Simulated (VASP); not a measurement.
# LiSiC (Cmcm) in VASP: single point with PBE

Aim: the single point of LiSiC with PBE.

All numbers are computed with VASP 6.6.1; they aren't measurements. Logs are shortened: lines on timing, memory, paths and dates and some standing lists are left out, and cuts for length are marked.

## Step 1: The cell of the first run

The structure is orthorhombic, space group Cmcm (No. 63). The conventional cell has a = 2.870 Å, b = 9.021 Å, c = 4.848 Å, α = 90.00°, β = 90.00°, γ = 90.00°. Around Li (site symmetry m2m) lie 2 C at 2.22 Å. Around Si (site symmetry 2/m) lie 4 C at 2.02 Å. C (site symmetry m2m) is surrounded by 4 Si at 2.02 Å and 2 Li at 2.22 Å.

The cell was built by a generator and needn't be a form met in nature.

## Step 2: Single point, PBE (species swapped into the HoAlSi type (Cmcm, No. 63))

INCAR reads:

```
SYSTEM = LiSiC
ALGO = Fast
EDIFF = 1E-6
ENCUT = 520
GGA = PE
ISIF = 2
ISMEAR = 0
LASPH = .True.
LCHARG = .False.
LREAL = .False.
LWAVE = .False.
NBANDS = 20
NELM = 100
PREC = Accurate
SIGMA = 0.1
```

KPOINTS reads:

```
k-points
0
Gamma
  14 14 8
  0 0 0
```

POSCAR reads:

```
LiSiC
1.0
    1.4349211294     -4.5103958737      0.0000000000
    1.4349211294      4.5103958737      0.0000000000
    0.0000000000      0.0000000000      4.8480124901
Li Si C
2 2 2
Direct
    0.7305057088      0.2694942912      0.2500000000
    0.2694942912      0.7305057088      0.7500000000
    0.0000000000      0.0000000000      0.0000000000
    0.0000000000      0.0000000000      0.5000000000
    0.4177679111      0.5822320889      0.2500000000
    0.5822320889      0.4177679111      0.7500000000
```

Potentials or basis: VASP PAW PBE potentials, release 64 (Li_sv, Si, C).

On the command line:

```sh
> cat potpaw_PBE.64/Li_sv/POTCAR potpaw_PBE.64/Si/POTCAR potpaw_PBE.64/C/POTCAR > POTCAR
> mpirun -np 1 vasp_std > vasp.out
```

OUTCAR:

```text
SYSTEM = LiSiC
   EDIFF = 1E-6
   ENCUT = 520
   GGA = PE
   ISIF = 2
   ISMEAR = 0
   LASPH = .True.
   LREAL = .False.
   NELM = 100
   PREC = Accurate

 ion  position               nearest neighbor table
   1  0.731  0.269  0.250-   5 2.22   5 2.22   4 2.72   3 2.72   4 2.80   3 2.80   3 2.80   4 2.80

   2  0.269  0.731  0.750-   6 2.22   6 2.22   4 2.72   3 2.72   3 2.80   3 2.80   4 2.80   4 2.80

   3  0.000  0.000  0.000-   6 2.02   5 2.02   6 2.02   5 2.02   4 2.42   4 2.42   1 2.72   2 2.72
                             1 2.80   2 2.80   2 2.80   1 2.80
   4  0.000  0.000  0.500-   6 2.02   5 2.02   6 2.02   5 2.02   3 2.42   3 2.42   1 2.72   2 2.72
                             1 2.80   2 2.80   2 2.80   1 2.80
   5  0.418  0.582  0.250-   3 2.02   4 2.02   3 2.02   4 2.02   1 2.22   1 2.22
   6  0.582  0.418  0.750-   3 2.02   4 2.02   3 2.02   4 2.02   2 2.22   2 2.22

  LATTYP: Found a base centered orthorhombic cell.
 ALAT       =     2.8698422588
 B/A-ratio  =     3.1433057757
 C/A-ratio  =     1.6892958055

  Lattice vectors:

 A1 = (   1.4349211294,  -4.5103958737,   0.0000000000)
 A2 = (   1.4349211294,   4.5103958737,   0.0000000000)
 A3 = (   0.0000000000,   0.0000000000,   4.8480124901)

Analysis of symmetry for initial positions (statically):
=====================================================================
 Subroutine PRICEL returns:
 Original cell was already a primitive cell.

 Routine SETGRP: Setting up the symmetry group for a
 base centered orthorhombic supercell.

 Subroutine GETGRP returns: Found  8 space group operations
 (whereof  4 operations were pure point group operations)
 out of a pool of  8 trial point group operations.

The static configuration has the point symmetry C_2h.
 The point group associated with its full space group is D_2h.

Analysis of symmetry for dynamics (positions and initial velocities):
=====================================================================
 Subroutine PRICEL returns:
 Original cell was already a primitive cell.

 Routine SETGRP: Setting up the symmetry group for a
 base centered orthorhombic supercell.

 Subroutine GETGRP returns: Found  8 space group operations
 (whereof  4 operations were pure point group operations)
 out of a pool of  8 trial point group operations.

The dynamic configuration has the point symmetry C_2h.
 The point group associated with its full space group is D_2h.

 Subroutine INISYM returns: Found  8 space group operations
 (whereof  4 operations are pure point group operations),
 and found     1 'primitive' translations

----------------------------------------------------------------------------------------

                                     Primitive cell

  volume of cell :      62.7533

  direct lattice vectors                    reciprocal lattice vectors
     1.434921129 -4.510395874  0.000000000     0.348451207 -0.110855015  0.000000000
     1.434921129  4.510395874  0.000000000     0.348451207  0.110855015  0.000000000
     0.000000000  0.000000000  4.848012490     0.000000000  0.000000000  0.206270096

  length of vectors
     4.733145844  4.733145844  4.848012490     0.365659785  0.365659785  0.206270096

  position of ions in fractional coordinates (direct lattice)
     0.730505709  0.269494291  0.250000000
     0.269494291  0.730505709  0.750000000
     0.000000000  0.000000000  0.000000000
     0.000000000  0.000000000  0.500000000
     0.417767911  0.582232089  0.250000000
     0.582232089  0.417767911  0.750000000

  ion indices of the primitive-cell ions
   primitive index   ion index
                 1           1
                 2           2
                 3           3
                 4           4
                 5           5
                 6           6

----------------------------------------------------------------------------------------

 KPOINTS: k-points

Automatic generation of k-mesh.
 Grid dimensions read from file:
 generate k-points for:   14   14    8

 Generating k-lattice:

  Cartesian coordinates                     Fractional coordinates (reciprocal lattice)
     0.024889372 -0.007918215  0.000000000     0.071428571 -0.000000000  0.000000000
     0.024889372  0.007918215  0.000000000    -0.000000000  0.071428571  0.000000000
     0.000000000  0.000000000  0.025783762     0.000000000  0.000000000  0.125000000

  Length of vectors
     0.026118556  0.026118556  0.025783762

  Shift w.r.t. Gamma in fractional coordinates (k-lattice)
     0.000000000  0.000000000  0.000000000

 Subroutine IBZKPT returns following result:
 ===========================================

 Found    285 irreducible k-points:

 Following reciprocal coordinates:
            Coordinates               Weight
  0.000000  0.000000  0.000000      1.000000
  0.071429 -0.000000  0.000000      4.000000
  0.142857  0.000000  0.000000      4.000000
  0.214286 -0.000000  0.000000      4.000000
  0.285714 -0.000000  0.000000      4.000000
  0.357143  0.000000  0.000000      4.000000
[... 16 lines left out ...]
  0.214286  0.142857  0.000000      4.000000
  0.285714  0.142857  0.000000      4.000000
 [... further k-points ...]
   k-points           NKPTS =    285   k-points in BZ     NKDIM =    285   number of bands    NBANDS=     20
   number of dos      NEDOS =    301   number of ions     NIONS =      6
   total plane-waves  NPLWV =  46656
   dimension x,y,z NGX =    36 NGY =   36 NGZ =   36
   dimension x,y,z NGXF=    72 NGYF=   72 NGZF=   72
   ions per type =               2   2   2
   NGX,Y,Z   is equivalent  to a cutoff of  12.64, 12.64, 12.34 a.u.
   NGXF,Y,Z  is equivalent  to a cutoff of  25.29, 25.29, 24.69 a.u.
 SYSTEM =  LiSiC
   PREC   = accura    normal or accurate (medium, high low for compatibility)
   ISTART =      0    job   : 0-new  1-cont  2-samecut
   ICHARG =      2    charge: 1-file 2-atom 10-const
   ISPIN  =      1    spin polarized calculation?
   LNONCOLLINEAR =      F non collinear calculations
   LSORBIT =      F    spin-orbit coupling
   LASPH  =      T    aspherical Exc in radial PAW
   ENCUT  =  520.0 eV  38.22 Ry    6.18 a.u.   8.80  8.80  9.01*2*pi/ulx,y,z
   NELM   =    100;   NELMIN=  2; NELMDL= -5     # of ELM steps
   EDIFF  = 0.1E-05   stopping-criterion for ELM
   LREAL  =      F    real-space projection
   EDIFFG = 0.1E-04   stopping-criterion for IOM
   NSW    =      0    number of steps for IOM
   IBRION =     -1    ionic relax: 0-MD 1-quasi-New 2-CG
   NFREE  =      0    steps in history (QN), initial steepest desc. (CG)
   ISIF   =      2    stress and relaxation
   ISYM   =      2    0-nonsym 1-usesym 2-fastsym
   POTIM  = 0.5000    time-step for ionic-motion
   TEBEG  =    0.0;   TEEND  =   0.0 temperature during run
   PSTRESS=    0.0 pullay stress
   NELECT =      22.0000    total number of electrons
   NUPDOWN=      -1.0000    fix difference up-down
   EMIN   =  10.00;   EMAX   =-10.00  energy-range for DOS
   EFERMI =   0.00;   METHOD = LEGACY
   ISMEAR =     0;   SIGMA  =   0.10  broadening in eV -4-tet -1-fermi 0-gaus
   EFERMI_NEDOS =   21; number of points for ismear=-14 and -15
   IALGO  =     68    algorithm
   IMIX   =      4    mixing-type and parameters
     AMIX     =   0.40;   BMIX     =  1.00
     AMIX_MAG =   1.60;   BMIX_MAG =  1.00
  volume/ion in A,a.u.               =      10.46        70.58
  Fermi-wavevector in a.u.,A,eV,Ry     =   1.154348  2.181402 18.130039  1.332520
  Thomas-Fermi vector in A             =   2.290986
   LORBIT       =      0    0 simple, 1 ext, 2 COOP (PROOUT), +10 PAW based schemes
   GGA     = PE    functional components
   LHFCALC =     F    Hartree Fock is set to
   AEXX    =    0.0000 exact exchange contribution
   IVDW    =     0    specifies the selected vdW correction
   LEPSILON=     F    determine dielectric tensor
   LRPA    =     F    only Hartree local field effects (RPA)
 non-spin polarized calculation
 RMM-DIIS sequential band-by-band and
 Gauss-broadening in eV      SIGMA  =   0.10
  energy-cutoff  :      520.00
  volume of cell :       62.75
 maximum number of plane-waves:      1710
   NGX = 17   NGY = 17   NGZ = 19

 number of electron      22.0000004 magnetization

 Free energy of the ion-electron system (eV)
  ---------------------------------------------------
  ext. energy  EPLUGINS =         0.00000000
  ---------------------------------------------------
  free energy    TOTEN  =       -30.54783891 eV

  energy without entropy =      -30.54055571  energy(sigma->0) =      -30.54419731

 E-fermi :   7.3228     XC(G=0): -10.5593

 val. band max:        7.3221365940   @ k =  -0.2857   0.2143   0.1250
 cond. band min:       7.3256219369   @ k =   0.4286   0.2143   0.0000
 fundamental gap:      0.0034853429
 Fermi energy:         7.3228412637

 k-point     1 :       0.0000    0.0000    0.0000
  band No.  band energies     occupation
      1     -38.8569      2.00000
      2     -38.8274      2.00000
      3      -8.5878      2.00000
      4      -4.9412      2.00000
      5      -1.8121      2.00000
      6       1.1991      2.00000
[... 12 lines left out ...]
     19      16.2096      0.00000
     20      17.1362      0.00000

 k-point     2 :       0.0714   -0.0000    0.0000
  band No.  band energies     occupation
      1     -38.8559      2.00000
      2     -38.8270      2.00000
      3      -8.5069      2.00000
      4      -4.8729      2.00000
      5      -1.7274      2.00000
      6       1.2617      2.00000
[... 12 lines left out ...]
     19      15.9473      0.00000
     20      16.4748      0.00000

 k-point     3 :       0.1429    0.0000    0.0000
  band No.  band energies     occupation
      1     -38.8529      2.00000
      2     -38.8262      2.00000
      3      -8.2646      2.00000
      4      -4.6689      2.00000
      5      -1.4757      2.00000
      6       1.4464      2.00000
[... 12 lines left out ...]
     19      15.6762      0.00000
     20      17.0891      0.00000

 k-point     4 :       0.2143   -0.0000    0.0000
  band No.  band energies     occupation
      1     -38.8484      2.00000
      2     -38.8252      2.00000
      3      -7.8628      2.00000
      4      -4.3318      2.00000
      5      -1.0649      2.00000
      6       1.0116      2.00000
[... 12 lines left out ...]
     19      16.5072      0.00000
     20      16.9235      0.00000

 k-point     5 :       0.2857   -0.0000    0.0000
  band No.  band energies     occupation
      1     -38.8430      2.00000
      2     -38.8245      2.00000
      3      -7.3059      2.00000
      4      -3.8686      2.00000
      5      -0.5135      2.00000
      6      -0.5089      2.00000
[... 12 lines left out ...]
     19      16.0534      0.00000
     20      16.7368      0.00000

 k-point     6 :       0.3571    0.0000    0.0000
  band No.  band energies     occupation
      1     -38.8374      2.00000
      2     -38.8246      2.00000
      3      -6.6056      2.00000
      4      -3.2996      2.00000
      5      -1.9217      2.00000
      6       0.1354      2.00000
[... 12 lines left out ...]
     19      16.1756      0.00000
     20      16.6950      0.00000

 k-point     7 :       0.4286   -0.0000    0.0000
  band No.  band energies     occupation
      1     -38.8323      2.00000
      2     -38.8258      2.00000
      3      -5.8071      2.00000
      4      -3.1773      2.00000
      5      -2.6670      2.00000
      6       0.0174      2.00000
[... 12 lines left out ...]
     19      16.3562      0.00000
     20      16.5398      0.00000
[... 277 lines left out ...]
 k-point    20 :      -0.1429    0.0714    0.0000
  band No.  band energies     occupation
      1     -38.8559      2.00000
      2     -38.8270      2.00000
      3      -8.5002      2.00000
      4      -4.8846      2.00000
      5      -1.7013      2.00000
      6       1.1249      2.00000
[... 12 lines left out ...]
     19      15.9277      0.00000
     20      16.5125      0.00000

 k-point    21 :      -0.0714    0.0714    0.0000
  band No.  band energies     occupation
      1     -38.8569      2.00000
      2     -38.8273      2.00000
      3      -8.5844      2.00000
      4      -4.9472      2.00000
      5      -1.7988      2.00000
      6       1.1259      2.00000
[... 12 lines left out ...]
     19      16.2607      0.00000
     20      16.9906      0.00000

 k-point    22 :       0.1429    0.1429    0.0000
  band No.  band energies     occupation
      1     -38.8429      2.00000
      2     -38.8246      2.00000
      3      -7.3218      2.00000
      4      -3.8473      2.00000
      5      -0.5602      2.00000
      6      -0.4752      2.00000
[... 12 lines left out ...]
     19      16.7035      0.00000
     20      17.3593      0.00000

 k-point    23 :       0.2143    0.1429    0.0000
  band No.  band energies     occupation
      1     -38.8373      2.00000
      2     -38.8246      2.00000
      3      -6.6303      2.00000
      4      -3.2697      2.00000
      5      -1.8826      2.00000
      6       0.0750      2.00000
[... 12 lines left out ...]
     19      15.8372      0.00000
     20      17.0445      0.00000

 k-point    24 :       0.2857    0.1429    0.0000
  band No.  band energies     occupation
      1     -38.8323      2.00000
      2     -38.8258      2.00000
      3      -5.8379      2.00000
      4      -3.1224      2.00000
      5      -2.6559      2.00000
      6      -0.0037      2.00000
[... 12 lines left out ...]
     19      15.9930      0.00000
     20      16.5398      0.00000

 [... further k-points ...]
[... 5 lines left out ...]
  --------------------------------------------------------------------------------------
  -------------------------------------------------------------------------------------
  Total        0.0385171     -0.0497403     -0.0311506      0.0000000     -0.0000000      0.0000000
  in kB        0.9833934     -1.2699375     -0.7953171      0.0000000     -0.0000000      0.0000000
  external PRESSURE =      -0.3606204 kB  Pullay stress =       0.0000000 kB

 VOLUME and BASIS-vectors are now :
 -----------------------------------------------------------------------------
  energy-cutoff  :      520.00
  volume of cell :       62.75
      direct lattice vectors                 reciprocal lattice vectors
     1.434921129 -4.510395874  0.000000000     0.348451207 -0.110855015  0.000000000
     1.434921129  4.510395874  0.000000000     0.348451207  0.110855015  0.000000000
     0.000000000  0.000000000  4.848012490     0.000000000  0.000000000  0.206270096

 POSITION                                       TOTAL-FORCE (eV/Angst)
 -----------------------------------------------------------------------------------
      1.43492     -2.07934      1.21200         0.000000      0.003637     -0.000000
      1.43492      2.07934      3.63601         0.000000     -0.003637      0.000000
      0.00000      0.00000      0.00000         0.000000     -0.000000      0.000000
      0.00000      0.00000      2.42401         0.000000     -0.000000      0.000000
      1.43492      0.74180      1.21200         0.000000      0.006642     -0.000000
      1.43492     -0.74180      3.63601         0.000000     -0.006642      0.000000
 -----------------------------------------------------------------------------------
    total drift:                                0.000000     -0.000000      0.000000

  FREE ENERGIE OF THE ION-ELECTRON SYSTEM (eV)
  ---------------------------------------------------
  free  energy   TOTEN  =       -30.5478389101 eV

  energy  without entropy=      -30.5405557100  energy(sigma->0) =      -30.54419731
```

It took 11 min on 1 thread of Intel Xeon Platinum 8488C (Sapphire Rapids), shared host; peak memory 0.43 GiB.

What came out:

- Free energy: -30.5478 eV
- Largest force: 0.007 eV/Å
- Band gap on the k mesh: none (metal or under the smearing width)

Forces in eV/Å, atoms in the order of the input:
```
Li   0.000  0.004  0.000
Li   0.000 -0.004  0.000
Si   0.000  0.000  0.000
Si   0.000  0.000  0.000
C    0.000  0.007  0.000
C    0.000 -0.007  0.000
```

Levels at points of the mesh, in eV from the Fermi level:
| k point | band 9 | band 10 | band 11 | band 12 | band 13 | band 14 |
| --- | --- | --- | --- | --- | --- | --- |
| (0.00, 0.00, 0.00) | -2.57 | -1.02 | -0.95 | 1.05 | 2.48 | 3.48 |
| (0.50, 0.00, 0.00) | -2.99 | -2.77 | -1.60 | -1.16 | 1.25 | 1.92 |
| (0.50, 0.50, 0.00) | -2.69 | -0.89 | 0.56 | 2.47 | 3.52 | 4.48 |
| (0.00, 0.00, 0.50) | -1.85 | -1.85 | -0.39 | -0.39 | 3.03 | 3.03 |
| (0.50, 0.00, 0.50) | -2.68 | -2.68 | -0.81 | -0.81 | 2.67 | 2.67 |
| (0.50, 0.50, 0.50) | -1.91 | -1.91 | 1.31 | 1.31 | 2.37 | 2.37 |

Caveat: the cutoff is under 1.25 times the usual one of these potentials, so pressure, stress and relaxed cells hold a basis-set (Pulay) error.
